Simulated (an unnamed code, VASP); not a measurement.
**Cross-check of Mg3SiO between VASP and the unnamed code**

One calculation is typed for both programs; each brings its own data sets. How far apart do they land? The cell is generated by rule, not measured, and may not be a known phase. The cell is taken from a series of runs on this material, whose earlier steps may have relaxed, scaled, displaced or heated it; both programs get it as it stands.

Program: the unnamed code. Level of theory: plane waves, with VASP 6.6.1 beside it; PBEsol. Results are calculated unless marked as measured.

The structure was built from a prototype and need not be the compound's stable phase.

**1. Set-up**

The structure is tetragonal, space group P4/mbm (No. 127). The conventional cell has a = 5.917 Å, b = 5.917 Å, c = 4.211 Å, α = 90.00°, β = 90.00°, γ = 90.00°. Si has 12 Mg at 2.81 to 3.13 Å nearest. O has 6 Mg at 2.10 to 2.11 Å nearest. Nearest to Mg lie 2 O at 2.10 Å and 4 Si at 2.81 to 3.13 Å and 8 Mg at 2.98 Å. Nearest to Mg lie 2 O at 2.11 Å and 4 Si at 2.96 Å and 8 Mg at 2.98 Å. Farther neighbours and most contacts between anions are not listed.

Coordinates:

```cif
data_structure
_symmetry_space_group_name_H-M 'P4/mbm'
_symmetry_Int_Tables_number 127
_cell_length_a 5.9170
_cell_length_b 5.9170
_cell_length_c 4.2108
_cell_angle_alpha 90.000
_cell_angle_beta 90.000
_cell_angle_gamma 90.000
_cell_volume 147.43
loop_
_atom_site_label
_atom_site_type_symbol
_atom_site_symmetry_multiplicity
_atom_site_Wyckoff_symbol
_atom_site_fract_x
_atom_site_fract_y
_atom_site_fract_z
_atom_site_occupancy
Si1 Si 2 d 0.50000 0.00000 0.00000 1
O1 O 2 b 0.00000 0.00000 0.50000 1
Mg1 Mg 4 h 0.27732 0.77732 0.50000 1
Mg2 Mg 2 a 0.00000 0.00000 0.00000 1
```

**2. VASP: relaxation of cell and atoms, PBEsol, pair 1**

The relaxed volume is the usual yardstick between codes: in a stiff, nearly cubic crystal its relative difference is about their pressure difference at one cell divided by the bulk modulus.

Lines of VASP's logs that name or quote its potential files are left out.

Contents of INCAR:

```
SYSTEM = Mg3SiO
PREC = Accurate
ENCUT = 600
EDIFF = 1E-07
NELM = 120
ISMEAR = 1
SIGMA = 0.2
LREAL = .FALSE.
ALGO = Normal
GGA = PS
NBANDS = 26
LORBIT = 11
LWAVE = .FALSE.
LCHARG = .FALSE.
ISIF = 3
IBRION = 2
NSW = 80
EDIFFG = -0.005
LASPH = .TRUE.
GGA_COMPAT = .FALSE.
NELMIN = 4
KPAR = 4
```

Contents of POSCAR:

```
Mg3SiO
1.0
    5.9170440000      0.0000000000      0.0000000000
    0.0000000000      5.9170440000      0.0000000000
    0.0000000000      0.0000000000      4.2108470000
Si O Mg
2 2 6
Direct
    0.5000000000      0.0000000000      0.0000000000
    0.0000000000      0.5000000000      0.0000000000
    0.0000000000      0.0000000000      0.5000000000
    0.5000000000      0.5000000000      0.5000000000
    0.2773206098      0.7773206098      0.5000000000
    0.7226793902      0.2226793902      0.5000000000
    0.2226793902      0.2773206098      0.5000000000
    0.7773206098      0.7226793902      0.5000000000
    0.0000000000      0.0000000000      0.0000000000
    0.5000000000      0.5000000000      0.0000000000
```

Contents of KPOINTS:

```
Automatic mesh
0
Gamma
6 6 8
0 0 0
```

The projector-augmented-wave data sets are Si, O and Mg (PBE family, release 64).

Run with:

```bash
$ mpirun -np 4 vasp_std
```

Numbers of over 12 decimals in the logs are rounded to 6 here.

The log of the run:

```text
[banner, memory and clock lines left out]
running    4 mpi-ranks, on    1 nodes
 distrk:  each k-point on    1 cores,    4 groups
 distr:  one band on    1 cores,    1 groups

 POSCAR found type information on POSCAR SiO Mg
 POSCAR found :  3 types and      10 ions
|                                                                             |
|               ----> ADVICE to this user running VASP <----                  |
|                                                                             |
|     You enforced a specific xc type in the INCAR file but a different       |
|     [... a line on the potential file left out ...]
|     I HOPE YOU KNOW WHAT YOU ARE DOING!                                     |
|                                                                             |

 LDA part: xc-table for (Slater+PW92), standard interpolation
 POSCAR, INCAR and KPOINTS ok, starting setup
 FFT: planning ... GRIDC
 FFT: planning ... GRID_SOFT
 FFT: planning ... GRID
 WAVECAR not read
 entering main loop
       N       E                     dE             d eps       ncg     rms          rms(c)
DAV:   1     0.125888158409E+03    0.12589E+03   -0.13912E+04  2600   0.115E+03
DAV:   2    -0.320322598922E+02   -0.15792E+03   -0.14688E+03  3338   0.195E+02
DAV:   3    -0.468369793747E+02   -0.14805E+02   -0.14682E+02  3224   0.610E+01
DAV:   4    -0.470007811181E+02   -0.16380E+00   -0.16364E+00  3058   0.715E+00
DAV:   5    -0.470020801591E+02   -0.12990E-02   -0.12989E-02  3220   0.667E-01    0.113E+01
DAV:   6    -0.430382450417E+02    0.39638E+01   -0.16124E+01  3026   0.239E+01    0.522E+00
DAV:   7    -0.429261601473E+02    0.11208E+00   -0.14445E+00  2712   0.651E+00    0.276E+00
DAV:   8    -0.428368725993E+02    0.89288E-01   -0.45425E-01  2976   0.401E+00    0.912E-01
DAV:   9    -0.428120316401E+02    0.24841E-01   -0.74109E-02  3190   0.190E+00    0.347E-01
DAV:  10    -0.428113662733E+02    0.66537E-03   -0.19095E-02  2722   0.572E-01    0.143E-01
DAV:  11    -0.428111822745E+02    0.18400E-03   -0.34447E-04  3132   0.114E-01    0.920E-02
DAV:  12    -0.428111142591E+02    0.68015E-04   -0.56903E-04  2820   0.138E-01    0.133E-02
DAV:  13    -0.428111146279E+02   -0.36882E-06   -0.48936E-05  2832   0.392E-02    0.584E-03
DAV:  14    -0.428111150117E+02   -0.38385E-06   -0.30139E-06  2942   0.885E-03    0.240E-03
DAV:  15    -0.428111150231E+02   -0.11398E-07   -0.20240E-07  2254   0.211E-03
   1 F= -.42811115E+02 E0= -.42811075E+02  d E =-.428111E+02
[... from here on, the cycles between the ionic steps are left out ...]
   2 F= -.42811496E+02 E0= -.42811443E+02  d E =-.381337E-03
   3 F= -.42811501E+02 E0= -.42811448E+02  d E =-.385622E-03
   4 F= -.42811500E+02 E0= -.42811448E+02  d E =-.385448E-03
   5 F= -.42811508E+02 E0= -.42811457E+02  d E =-.792745E-05
   6 F= -.42811528E+02 E0= -.42811478E+02  d E =-.276545E-04
   7 F= -.42811549E+02 E0= -.42811502E+02  d E =-.484466E-04
   8 F= -.42811556E+02 E0= -.42811509E+02  d E =-.710691E-05
 ZBRENT: can't locate minimum, use default step
 trial-energy change:   -0.000007  1 .order   -0.000007   -0.000008   -0.000007
 step:   0.9616(harm=  8.1541)  dis= 0.00073  next Energy=   -42.811678 (dE=-0.129E-03)
 bond charge predicted
       N       E                     dE             d eps       ncg     rms          rms(c)
DAV:   1    -0.428115773688E+02   -0.21342E-04   -0.18638E-04  2666   0.818E-02    0.812E-03
DAV:   2    -0.428115763646E+02    0.10041E-05   -0.26827E-06  3122   0.103E-02    0.407E-03
DAV:   3    -0.428115760653E+02    0.29932E-06   -0.40071E-07  2806   0.370E-03    0.157E-03
DAV:   4    -0.428115760318E+02    0.33532E-07   -0.14553E-07  1612   0.227E-03
   9 F= -.42811576E+02 E0= -.42811526E+02  d E =-.271135E-04
 curvature:  -2.31 expect dE=-0.406E-04 dE for cont linesearch -0.177E-04
 trial: gam=-0.14217 g(F)=  0.354E-05 g(S)=  0.140E-04 ort = 0.281E-04 (trialstep = 0.385E+00)
 search vector abs. value=  0.117E-04
 reached required accuracy - stopping structural energy minimisation
```

Hardware: 4 MPI ranks of Intel Xeon Platinum 8259CL at 2.50GHz (Skylake/Cascade Lake), shared host.

Parts of OUTCAR (step 2):

```text
ion  position               nearest neighbor table
   1  0.500  0.000  0.000-   5 2.81   6 2.81   5 2.81   6 2.81   9 2.96  10 2.96  10 2.96   9 2.96
                             7 3.13   8 3.13   7 3.13   8 3.13
   2  0.000  0.500  0.000-   7 2.81   8 2.81   7 2.81   8 2.81   9 2.96  10 2.96   9 2.96  10 2.96
                             5 3.13   6 3.13   5 3.13   6 3.13
   3  0.000  0.000  0.500-   5 2.10   6 2.10   7 2.10   8 2.10   9 2.11   9 2.11
   4  0.500  0.500  0.500-   5 2.10   6 2.10   7 2.10   8 2.10  10 2.11  10 2.11
   5  0.277  0.777  0.500-   3 2.10   4 2.10   1 2.81   1 2.81   8 2.98   7 2.98   7 2.98   8 2.98
                             9 2.98  10 2.98  10 2.98   9 2.98   2 3.13   2 3.13
   6  0.723  0.223  0.500-   3 2.10   4 2.10   1 2.81   1 2.81   8 2.98   7 2.98   8 2.98   7 2.98
                             9 2.98  10 2.98  10 2.98   9 2.98   2 3.13   2 3.13
   7  0.223  0.277  0.500-   3 2.10   4 2.10   2 2.81   2 2.81   6 2.98   5 2.98   5 2.98   6 2.98
                             9 2.98  10 2.98  10 2.98   9 2.98   1 3.13   1 3.13
   8  0.777  0.723  0.500-   3 2.10   4 2.10   2 2.81   2 2.81   6 2.98   5 2.98   6 2.98   5 2.98
                             9 2.98  10 2.98  10 2.98   9 2.98   1 3.13   1 3.13
   9  0.000  0.000  0.000-   3 2.11   3 2.11   1 2.96   2 2.96   2 2.96   1 2.96   8 2.98   5 2.98
                             5 2.98   6 2.98   7 2.98   8 2.98   6 2.98   7 2.98
  10  0.500  0.500  0.000-   4 2.11   4 2.11   1 2.96   2 2.96   1 2.96   2 2.96   8 2.98   5 2.98
                             5 2.98   6 2.98   7 2.98   8 2.98   6 2.98   7 2.98

  LATTYP: Found a simple tetragonal cell.
 ALAT       =     5.9170440000
 C/A-ratio  =     0.7116470657

 Subroutine GETGRP returns: Found 16 space group operations
 (whereof  8 operations were pure point group operations)

The static configuration has the point symmetry C_4h.
 The point group associated with its full space group is D_4h.

 Found     50 irreducible k-points:

   k-points           NKPTS =     50   k-points in BZ     NKDIM =     50   number of bands    NBANDS=     26

   dimension x,y,z NGX =    48 NGY =   48 NGZ =   36
   dimension x,y,z NGXF=    96 NGYF=   96 NGZF=   72

   ENCUT  =  600.0 eV  44.10 Ry    6.64 a.u.  11.82 11.82  8.41*2*pi/ulx,y,z

   NELECT =      32.0000    total number of electrons

 k-points in reciprocal lattice and weights: Automatic mesh
   0.00000000  0.00000000  0.00000000       0.003
   0.16666667  0.00000000  0.00000000       0.014
   0.33333333  0.00000000  0.00000000       0.014
   0.50000000  0.00000000  0.00000000       0.007
   0.16666667  0.16666667  0.00000000       0.014
   0.33333333  0.16666667  0.00000000       0.028
   0.50000000  0.16666667  0.00000000       0.014
   0.33333333  0.33333333  0.00000000       0.014
   0.50000000  0.33333333  0.00000000       0.014
[...]
0.50000000  0.33333333  0.50000000       0.014
   0.50000000  0.50000000  0.50000000       0.003

 average (electrostatic) potential at core
       1 -82.8098       2 -82.8098       3 -71.2821       4 -71.2821       5 -36.3548
       6 -36.3548       7 -36.3548       8 -36.3548       9 -36.3729      10 -36.3729

 E-fermi :   5.4442

 k-point     1 :       0.0000    0.0000    0.0000
  band No.  band energies     occupation
    ...
     12       2.8914      2.00000
     13       4.9530      2.00281
     14       5.0763      2.02592
     15       5.0763      2.02592
     16       5.1363      2.05174
     17       5.6033      0.02221
     18       6.0196     -0.00037
     19       6.0722     -0.00008
     20       7.3297     -0.00000
     21       7.9441     -0.00000
    ...

 k-point     2 :       0.1667    0.0000    0.0000
  band No.  band energies     occupation
    ...
     12       2.9447      2.00000
     13       4.3783      2.00000
     14       4.5219      2.00000
     15       4.9298      2.00167
     16       5.4352      1.07646
     17       5.6471     -0.05311
     18       6.2875     -0.00000
     19       6.8580     -0.00000
     20       7.9495     -0.00000
     21       7.9783     -0.00000
    ...

 k-point     3 :       0.3333    0.0000    0.0000
  band No.  band energies     occupation
    ...
     12       3.0948      2.00000
     13       3.3218      2.00000
     14       3.8806      2.00000
     15       4.9019      2.00086
     16       5.1452      2.05572
     17       6.6913     -0.00000
     18       6.7337     -0.00000
     19       7.6705     -0.00000
     20       8.4762     -0.00000
     21       8.8037     -0.00000
    ...

  Total        0.0225756      0.0225756     -0.0434863      0.0000000     -0.0000000      0.0000000
  in kB        0.2461376      0.2461376     -0.4741224      0.0000000     -0.0000000      0.0000000
  external PRESSURE =       0.0060510 kB  Pullay stress =       0.0000000 kB

  energy-cutoff  :      600.00
  volume of cell :      146.95
      direct lattice vectors                 reciprocal lattice vectors
     5.909664976  0.000000000  0.000000000     0.169214330  0.000000000  0.000000000
     0.000000000  5.909664976  0.000000000     0.000000000  0.169214330 -0.000000000
     0.000000000  0.000000000  4.207719090     0.000000000  0.000000000  0.237658451

 POSITION                                       TOTAL-FORCE (eV/Angst)
 -----------------------------------------------------------------------------------
      2.95483      0.00000      0.00000         0.000000      0.000000      0.000000
      0.00000      2.95483      0.00000         0.000000     -0.000000      0.000000
      0.00000      0.00000      2.10386         0.000000     -0.000000      0.000000
      2.95483      2.95483      2.10386         0.000000      0.000000      0.000000
      1.63579      4.59062      2.10386        -0.003031     -0.003031      0.000000
      4.27388      1.31905      2.10386         0.003031      0.003031     -0.000000
      1.31905      1.63579      2.10386         0.003031     -0.003031     -0.000000
      4.59062      4.27388      2.10386        -0.003031      0.003031      0.000000
      0.00000      5.90966      0.00000         0.000000      0.000000      0.000000
      2.95483      2.95483      0.00000         0.000000     -0.000000      0.000000
 -----------------------------------------------------------------------------------
    total drift:                                0.000000     -0.000000     -0.000000

  FREE ENERGIE OF THE ION-ELECTRON SYSTEM (eV)
  ---------------------------------------------------
  free  energy   TOTEN  =       -42.8115760318 eV

  energy  without entropy=      -42.8114272285  energy(sigma->0) =      -42.81152643

 reached required accuracy - stopping structural energy minimisation

 total charge
# of ion       s       p       d       tot
------------------------------------------
    1        0.756   0.924   0.000   1.680
    2        0.756   0.924   0.000   1.680
    3        1.553   3.502   0.000   5.055
    4        1.553   3.502   0.000   5.055
    5        0.159   0.155   0.049   0.363
    6        0.159   0.155   0.049   0.363
    7        0.159   0.155   0.049   0.363
    8        0.159   0.155   0.049   0.363
    9        0.157   0.152   0.048   0.357
   10        0.157   0.152   0.048   0.357
--------------------------------------------------
tot          5.567   9.778   0.290  15.635

[... 3 further parts left out ...]
```

CONTCAR:

```
Mg3SiO
   1.00000000000000
     5.9096649756303457    0.0000000000000000    0.0000000000000000
     0.0000000000000000    5.9096649756303457    0.0000000000000000
     0.0000000000000000    0.0000000000000000    4.2077190902121151
  Si              O               Mg
     2     2     6
Direct
     0.5000000000000000    0.0000000000000000    0.0000000000000000
     0.0000000000000000    0.5000000000000000    0.0000000000000000
     0.0000000000000000    0.0000000000000000    0.5000000000000000
     0.5000000000000000    0.5000000000000000    0.5000000000000000
     0.2767982729858965    0.7767982729858965    0.5000000000000000
     0.7232017270141035    0.2232017270141035    0.5000000000000000
     0.2232017270141035    0.2767982729858965    0.5000000000000000
     0.7767982729858965    0.7232017270141035    0.5000000000000000
     0.0000000000000000    1.0000000000000000    0.0000000000000000
     0.5000000000000000    0.5000000000000000    0.0000000000000000
```

The run keeps the 16 symmetry operations of its start, so it cannot find a distortion of lower symmetry.

(Part 1 of 3 ends here.)

[Lines on the potential files, build, host, timing and source positions are cut from VASP's logs without a mark.]

[Logs are printed without paths, hosts, clocks, repeated set-up lines and the standing remarks that a program may print on its own settings, such as how far it seeks lower states.]

[Hosts, paths, dates, database ids (printed as entryN), source tags and the programs' standing remarks are cut or masked in the printed files.]

[VASP runs that did not converge can be left out without a line of their own.]
